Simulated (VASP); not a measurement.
# Ir3Rh (Pm-3m) in VASP: a series of runs

Ir3Rh is run at these levels: PBEsol; tasks: single point.

All numbers are computed with VASP 6.6.1; they aren't measurements. Logs are shortened: lines on timing, memory, paths and dates and some standing lists are left out, and cuts for length are marked.

## 1. The cell of the first run

Symmetry: Pm-3m, No. 221, cubic system. The conventional cell has a = 3.818 Å, b = 3.818 Å, c = 3.818 Å, α = 90.00°, β = 90.00°, γ = 90.00°. Rh (site symmetry m-3m) has 12 Ir at 2.70 Å within 3.6 Å. Within 3.6 Å of Ir (site symmetry 4/mmm) lie 4 Rh at 2.70 Å and 8 Ir at 2.70 Å.

## 2. Single point, PBEsol

Input file INCAR:

```
ALGO = Normal
EDIFF = 1E-6
ENCUT = 500
GGA = PS
GGA_COMPAT = False
ISIF = 2
ISMEAR = -1
LASPH = True
LCHARG = True
LELF = True
LREAL = False
LVHAR = True
LWAVE = False
NBANDS = 29
NELM = 120
PREC = Accurate
SIGMA = 0.1
```

Input file KPOINTS:

```
k-points
0
Gamma
  5 5 5
```

Input file POSCAR:

```
Ir3Rh
1.0
    3.8178124803      0.0000000000      0.0000000000
    0.0000000000      3.8178124803      0.0000000000
    0.0000000000      0.0000000000      3.8178124803
Rh Ir
1 3
Direct
    0.0000000000      0.0000000000      0.0000000000
    0.0000000000      0.5000000000      0.5000000000
    0.5000000000      0.0000000000      0.5000000000
    0.5000000000      0.5000000000      0.0000000000
```

Potentials or basis: VASP PAW PBE potentials, release 64 (Rh_pv, Ir).

Started as:

```sh
$ cat potpaw_PBE.64/Rh_pv/POTCAR potpaw_PBE.64/Ir/POTCAR > POTCAR
$ mpirun -np 1 vasp_std > vasp.out
```

OUTCAR:

```text
EDIFF = 1E-6
   ENCUT = 500
   GGA = PS
   ISIF = 2
   ISMEAR = -1
   LASPH = True
   LREAL = False
   NELM = 120
   PREC = Accurate

 ion  position               nearest neighbor table
   1  0.000  0.000  0.000-   2 2.70   3 2.70   4 2.70   2 2.70   3 2.70   2 2.70   4 2.70   2 2.70
                             3 2.70   4 2.70   3 2.70   4 2.70
   2  0.000  0.500  0.500-   1 2.70   3 2.70   4 2.70   1 2.70   4 2.70   1 2.70   3 2.70   1 2.70
                             3 2.70   4 2.70   4 2.70   3 2.70
   3  0.500  0.000  0.500-   1 2.70   2 2.70   4 2.70   1 2.70   4 2.70   2 2.70   4 2.70   4 2.70
                             1 2.70   2 2.70   1 2.70   2 2.70
   4  0.500  0.500  0.000-   1 2.70   2 2.70   3 2.70   2 2.70   3 2.70   1 2.70   3 2.70   3 2.70
                             1 2.70   2 2.70   2 2.70   1 2.70

  LATTYP: Found a simple cubic cell.
 ALAT       =     3.8178124803

  Lattice vectors:

 A1 = (   3.8178124803,   0.0000000000,   0.0000000000)
 A2 = (   0.0000000000,   3.8178124803,   0.0000000000)
 A3 = (   0.0000000000,   0.0000000000,   3.8178124803)

Analysis of symmetry for initial positions (statically):
=====================================================================
 Subroutine PRICEL returns:
 Original cell was already a primitive cell.

 Routine SETGRP: Setting up the symmetry group for a
 simple cubic supercell.

 Subroutine GETGRP returns: Found 48 space group operations
 (whereof 48 operations were pure point group operations)
 out of a pool of 48 trial point group operations.

The static configuration has the point symmetry O_h .

Analysis of symmetry for dynamics (positions and initial velocities):
=====================================================================
 Subroutine PRICEL returns:
 Original cell was already a primitive cell.

 Routine SETGRP: Setting up the symmetry group for a
 simple cubic supercell.

 Subroutine GETGRP returns: Found 48 space group operations
 (whereof 48 operations were pure point group operations)
 out of a pool of 48 trial point group operations.

The dynamic configuration has the point symmetry O_h .

 Subroutine INISYM returns: Found 48 space group operations
 (whereof 48 operations are pure point group operations),
 and found     1 'primitive' translations

----------------------------------------------------------------------------------------

                                     Primitive cell

  volume of cell :      55.6473

[... 76 lines left out ...]
   NELM   =    120;   NELMIN=  2; NELMDL= -5     # of ELM steps
   EDIFF  = 0.1E-05   stopping-criterion for ELM
   LREAL  =      F    real-space projection
   EDIFFG = 0.1E-04   stopping-criterion for IOM
   NSW    =      0    number of steps for IOM
   IBRION =     -1    ionic relax: 0-MD 1-quasi-New 2-CG
   NFREE  =      0    steps in history (QN), initial steepest desc. (CG)
   ISIF   =      2    stress and relaxation
   ISYM   =      2    0-nonsym 1-usesym 2-fastsym
   POTIM  = 0.5000    time-step for ionic-motion
   TEBEG  =    0.0;   TEEND  =   0.0 temperature during run
   PSTRESS=    0.0 pullay stress
   NELECT =      42.0000    total number of electrons
   NUPDOWN=      -1.0000    fix difference up-down
   EMIN   =  10.00;   EMAX   =-10.00  energy-range for DOS
   EFERMI =   0.00;   METHOD = LEGACY
   ISMEAR =    -1;   SIGMA  =   0.10  broadening in eV -4-tet -1-fermi 0-gaus
   EFERMI_NEDOS =   21; number of points for ismear=-14 and -15
   IALGO  =     38    algorithm
   IMIX   =      4    mixing-type and parameters
     AMIX     =   0.40;   BMIX     =  1.00
     AMIX_MAG =   1.60;   BMIX_MAG =  1.00
  volume/ion in A,a.u.               =      13.91        93.88
  Fermi-wavevector in a.u.,A,eV,Ry     =   1.490539  2.816710 30.228151  2.221706
  Thomas-Fermi vector in A             =   2.603308
   LORBIT       =      0    0 simple, 1 ext, 2 COOP (PROOUT), +10 PAW based schemes
   GGA     = PS    functional components
   LHFCALC =     F    Hartree Fock is set to
   AEXX    =    0.0000 exact exchange contribution
   IVDW    =     0    specifies the selected vdW correction
   LEPSILON=     F    determine dielectric tensor
   LRPA    =     F    only Hartree local field effects (RPA)
 non-spin polarized calculation
  energy-cutoff  :      500.00
  volume of cell :       55.65
 maximum number of plane-waves:      1423
 NGX is ok and might be reduce to    28
   NGX = 13   NGY = 13   NGZ = 13

 number of electron      42.0000005 magnetization

 Free energy of the ion-electron system (eV)
  ---------------------------------------------------
  ext. energy  EPLUGINS =         0.00000000
  ---------------------------------------------------
  free energy    TOTEN  =       -37.76290410 eV

  energy without entropy =      -37.61516135  energy(sigma->0) =      -37.68903272

 E-fermi :  10.8264     XC(G=0): -14.1906

 val. band max:       10.7648254426   @ k =   0.2000   0.2000   0.0000
 cond. band min:      10.8333292557   @ k =   0.2000   0.0000   0.0000
 fundamental gap:      0.0685038131
 Fermi energy:        10.8263865496

 k-point     1 :       0.0000    0.0000    0.0000
  band No.  band energies     occupation
      1     -36.2584      2.00000
      2     -36.2584      2.00000
      3     -36.2584      2.00000
      4       0.1676      2.00000
      5       3.0545      2.00000
      6       3.1995      2.00000
[... 309 lines left out ...]
     28      18.0659      0.00000
     29      18.0659      0.00000

------------------------ aborting loop because EDIFF is reached ----------------------------------------

  FORCE on cell =-STRESS in cart. coord.  units (eV):
  Direction    XX          YY          ZZ          XY          YZ          ZX
  --------------------------------------------------------------------------------------
  -------------------------------------------------------------------------------------
  Total        0.2511606      0.2511606      0.2511606      0.0000000     -0.0000000      0.0000000
  in kB        7.2313326      7.2313326      7.2313326      0.0000000     -0.0000000      0.0000000
  external PRESSURE =       7.2313326 kB  Pullay stress =       0.0000000 kB

 VOLUME and BASIS-vectors are now :
 -----------------------------------------------------------------------------
  energy-cutoff  :      500.00
  volume of cell :       55.65
      direct lattice vectors                 reciprocal lattice vectors
     3.817812480  0.000000000  0.000000000     0.261930099  0.000000000  0.000000000
     0.000000000  3.817812480  0.000000000     0.000000000  0.261930099  0.000000000
     0.000000000  0.000000000  3.817812480     0.000000000  0.000000000  0.261930099

 POSITION                                       TOTAL-FORCE (eV/Angst)
 -----------------------------------------------------------------------------------
      0.00000      0.00000      0.00000         0.000000      0.000000      0.000000
      0.00000      1.90891      1.90891         0.000000      0.000000      0.000000
      1.90891      0.00000      1.90891         0.000000      0.000000      0.000000
      1.90891      1.90891      0.00000         0.000000      0.000000      0.000000
 -----------------------------------------------------------------------------------
    total drift:                               -0.000000      0.000000      0.000000

  FREE ENERGIE OF THE ION-ELECTRON SYSTEM (eV)
  ---------------------------------------------------
  free  energy   TOTEN  =       -37.7629040981 eV

  energy  without entropy=      -37.6151613504  energy(sigma->0) =      -37.68903272
```

OSZICAR:

```text
N       E                     dE             d eps       ncg     rms          rms(c)
DAV:   1     0.445546026812E+03    0.44555E+03   -0.20720E+04   612   0.148E+03
DAV:   2    -0.195545481126E+02   -0.46510E+03   -0.44776E+03   585   0.464E+02
DAV:   3    -0.397663551904E+02   -0.20212E+02   -0.17917E+02   648   0.103E+02
DAV:   4    -0.402897414846E+02   -0.52339E+00   -0.51835E+00   655   0.164E+01
DAV:   5    -0.403054281811E+02   -0.15687E-01   -0.15682E-01   669   0.276E+00    0.298E+01
DAV:   6    -0.381064534000E+02    0.21990E+01   -0.39361E+00   668   0.185E+01    0.113E+01
DAV:   7    -0.377908361681E+02    0.31562E+00   -0.93104E-01   676   0.809E+00    0.295E+00
DAV:   8    -0.377768696087E+02    0.13967E-01   -0.18378E-02   635   0.121E+00    0.206E+00
DAV:   9    -0.377678926120E+02    0.89770E-02   -0.26015E-02   656   0.191E+00    0.591E-01
DAV:  10    -0.377628645354E+02    0.50281E-02   -0.12323E-02   733   0.127E+00    0.429E-02
DAV:  11    -0.377628969849E+02   -0.32450E-04   -0.50192E-04   620   0.161E-01    0.333E-02
DAV:  12    -0.377629035975E+02   -0.66125E-05   -0.15397E-05   710   0.405E-02    0.114E-02
DAV:  13    -0.377629040981E+02   -0.50063E-06   -0.19375E-06   388   0.137E-02
   1 F= -.37762904E+02 E0= -.37689033E+02  d E =-.147743E+00
```

stdout:

```text
POSCAR found type information on POSCAR RhIr
 POSCAR found :  2 types and       4 ions
 scaLAPACK will be used
 -----------------------------------------------------------------------------
|                                                                             |
|                                                                             |
|     You enforced a specific xc type in the INCAR file but a different       |
|     I HOPE YOU KNOW WHAT YOU ARE DOING!                                     |
|                                                                             |
 -----------------------------------------------------------------------------

 LDA part: xc-table for (Slater+PW92), standard interpolation
 POSCAR, INCAR and KPOINTS ok, starting setup
 FFT: planning ... GRIDC
 FFT: planning ... GRID_SOFT
 FFT: planning ... GRID
 WAVECAR not read
 entering main loop
```

Wall time 16 s (1 thread of Intel Xeon Platinum 8375C at 2.90GHz (Ice Lake), shared host); peak memory 0.16 GiB.

Results:

```yaml
Free_energy: -37.7629 eV
Pressure: 0.7 GPa
Band_gap_on_the_k_mesh: zero (bands 21 and 22 overlap by 1.95 eV)
```

Levels at points of the mesh, in eV from the Fermi level:
```csv
k point,band 17,band 18,band 19,band 20,band 21,band 22,band 23,band 24
"(0.00, 0.00, 0.00)",0.65,1.01,1.01,1.01,1.04,1.63,1.63,1.63
```

Caveat: the PAW data sets were made with another functional, which shifts forces and pressure a little; spin-orbit coupling is left out, which moves the levels of the heavy elements.

## 3. Single point, PBEsol

Input file INCAR:

```
SYSTEM = Ir3Rh
PREC     = Accurate       ! precision mode
ENCUT    = 500            ! plane-wave cutoff, eV
EDIFF    = 1E-6           ! SCF threshold, eV
ISMEAR   = -1             ! smearing method
SIGMA    = 0.1            ! smearing width, eV
LREAL    = .False.        ! projectors in reciprocal space
LASPH    = .True.         ! aspherical terms in the spheres
NELM     = 120            ! most SCF steps
ALGO     = Normal         ! electronic algorithm
ISIF     = 2              ! what is computed and relaxed
LWAVE    = .False.        ! write WAVECAR
LCHARG   = .False.        ! write CHGCAR
GGA      = PS             ! functional
NBANDS   = 29             ! bands
GGA_COMPAT= .False.
```

Input file KPOINTS:

```
regular mesh
0
Gamma
  5 5 5
  0 0 0
```

POSCAR is that of step 2.

Potentials or basis: VASP PAW PBE potentials, release 64 (Rh_pv, Ir).

Started as:

```sh
$ cat potpaw_PBE.64/Rh_pv/POTCAR potpaw_PBE.64/Ir/POTCAR > POTCAR
$ mpirun -np 1 vasp_std > vasp.out
```

Run time: 14 s. Hardware: 1 thread of Intel Xeon Platinum 8375C at 2.90GHz (Ice Lake), shared host; peak memory 0.16 GiB.

It converged, with:

```
Free energy            : -37.7629 eV
Pressure               : 0.7 GPa
Band gap on the k mesh : zero (bands 21 and 22 overlap by 1.95 eV)
```

Levels at points of the mesh, in eV from the Fermi level:
| k point | band 17 | band 18 | band 19 | band 20 | band 21 | band 22 | band 23 | band 24 |
| --- | --- | --- | --- | --- | --- | --- | --- | --- |
| (0.00, 0.00, 0.00) | 0.65 | 1.01 | 1.01 | 1.01 | 1.04 | 1.63 | 1.63 | 1.63 |

Caveat: the PAW data sets were made with another functional, which shifts forces and pressure a little; spin-orbit coupling is left out, which moves the levels of the heavy elements.

## 4. Single point, PBEsol

This run uses another cell than the first one, of 14.19 Å³/atom.

Input file INCAR:

```
PREC     = Accurate       # precision mode
ENCUT    = 500            # plane-wave cutoff, eV
EDIFF    = 1E-6           # SCF threshold, eV
ISMEAR   = -1             # smearing method
SIGMA    = 0.1            # smearing width, eV
LREAL    = False          # projectors in reciprocal space
LASPH    = True           # aspherical terms in the spheres
NELM     = 120            # most SCF steps
ALGO     = Normal         # electronic algorithm
ISIF     = 2              # what is computed and relaxed
LWAVE    = False          # write WAVECAR
LCHARG   = False          # write CHGCAR
GGA      = PS             # functional
NBANDS   = 29             # bands
GGA_COMPAT= False
```

Input file KPOINTS:

```
regular mesh
0
Gamma
  5 5 5
```

Input file POSCAR:

```
Ir3Rh
1.0
    3.8430967435      0.0000000000      0.0000000000
    0.0000000000      3.8430967435      0.0000000000
    0.0000000000      0.0000000000      3.8430967435
Rh Ir
1 3
Direct
    0.0000000000      0.0000000000      0.0000000000
    0.0000000000      0.5000000000      0.5000000000
    0.5000000000      0.0000000000      0.5000000000
    0.5000000000      0.5000000000      0.0000000000
```

Started as:

```sh
$ cat potpaw_PBE.64/Rh_pv/POTCAR potpaw_PBE.64/Ir/POTCAR > POTCAR
$ mpirun -np 1 vasp_std > vasp.out
```

Run time: 14 s. Hardware: 1 thread of Intel Xeon Platinum 8375C at 2.90GHz (Ice Lake), shared host; peak memory 0.16 GiB.

Results (log left out):

* Free energy: -37.7437 eV
* Pressure: -6.3 GPa
* Band gap on the k mesh: zero (bands 21 and 22 overlap by 1.88 eV)

Levels at points of the mesh, in eV from the Fermi level:
| k point | band 16 | band 17 | band 18 | band 19 | band 20 | band 21 | band 22 | band 23 | band 24 | band 25 |
| --- | --- | --- | --- | --- | --- | --- | --- | --- | --- | --- |
| (0.00, 0.00, 0.00) | 0.62 | 0.62 | 0.98 | 0.98 | 0.98 | 1.00 | 1.57 | 1.57 | 1.57 | 1.98 |

Caveat: the cell is stretched beyond the rest volume of this level; the PAW data sets were made with another functional, which shifts forces and pressure a little; spin-orbit coupling is left out, which moves the levels of the heavy elements.

## 5. Single point, PBEsol

This run uses another cell than the first one, of 24.91 Å³/atom.

Input file INCAR:

```
SYSTEM = Ir3Rh
PREC = Accurate
ENCUT = 500
EDIFF = 1E-6
ISMEAR = -1
SIGMA = 0.1
LREAL = .False.
LASPH = .True.
NELM = 120
ALGO = Normal
ISIF = 2
LWAVE = .False.
LCHARG = .False.
GGA = PS
NBANDS = 29
GGA_COMPAT = .False.
```

Input file KPOINTS:

```
Automatic mesh
0
Gamma
  5 5 5
  0 0 0
```

Input file POSCAR:

```
Ir3Rh
1.0
    4.6362230198      0.0000000000      0.0000000000
    0.0000000000      4.6362230198      0.0000000000
    0.0000000000      0.0000000000      4.6362230198
Rh Ir
1 3
Direct
    0.0000000000      0.0000000000      0.0000000000
    0.5000000000      0.0000000000      0.0000000000
    0.0000000000      0.0000000000      0.5000000000
    0.0000000000      0.5000000000      0.0000000000
```

Started as:

```sh
$ cat potpaw_PBE.64/Rh_pv/POTCAR potpaw_PBE.64/Ir/POTCAR > POTCAR
$ mpirun -np 1 vasp_std > vasp.out
```

Wall time 27 s (1 thread of Intel Xeon Platinum 8375C at 2.90GHz (Ice Lake), shared host); peak memory 0.21 GiB.

Results (log left out):

```yaml
Free_energy: -25.8247 eV
Pressure: 3.1 GPa
Band_gap_on_the_k_mesh: zero (bands 21 and 22 overlap by 0.86 eV)
```

Levels at points of the mesh, in eV from the Fermi level:
```
           k point  band 18  band 19  band 20  band 21  band 22  band 23  band 24  band 25
(0.00, 0.00, 0.00)    -0.18     0.39     0.69     0.69     0.69     1.66     1.66     2.03
```

Caveat: the cell is squeezed below the rest volume of this level; the PAW data sets were made with another functional, which shifts forces and pressure a little; spin-orbit coupling is left out, which moves the levels of the heavy elements.

## 6. Overview

| cell | gap on the mesh (eV) | pressure (GPa) |
| --- | --- | --- |
| a = 3.818 Å, 4 atoms, atomic positions A | none | 0.7 |
| a = 3.843 Å, 4 atoms, atomic positions A | none | -6.3 |
| a = 4.636 Å, 4 atoms, atomic positions B | none | 3.1 |

Alike in all rows: task single point; level PBEsol; potentials or basis VASP PAW PBE potentials, release 64 (Rh_pv, Ir); no spin polarisation; k mesh 5 × 5 × 5; cutoff (eV) 500; smearing fermi-dirac 0.1 eV.

Caveats: the PAW data sets were made with another functional, which shifts forces and pressure a little; spin-orbit coupling is left out, which moves the levels of the heavy elements; the cell is stretched beyond the rest volume of this level (at least some runs); the cell is squeezed below the rest volume of this level (at least some runs).

Total energies depend on the potentials used, so only differences within one code and one set of settings carry meaning.
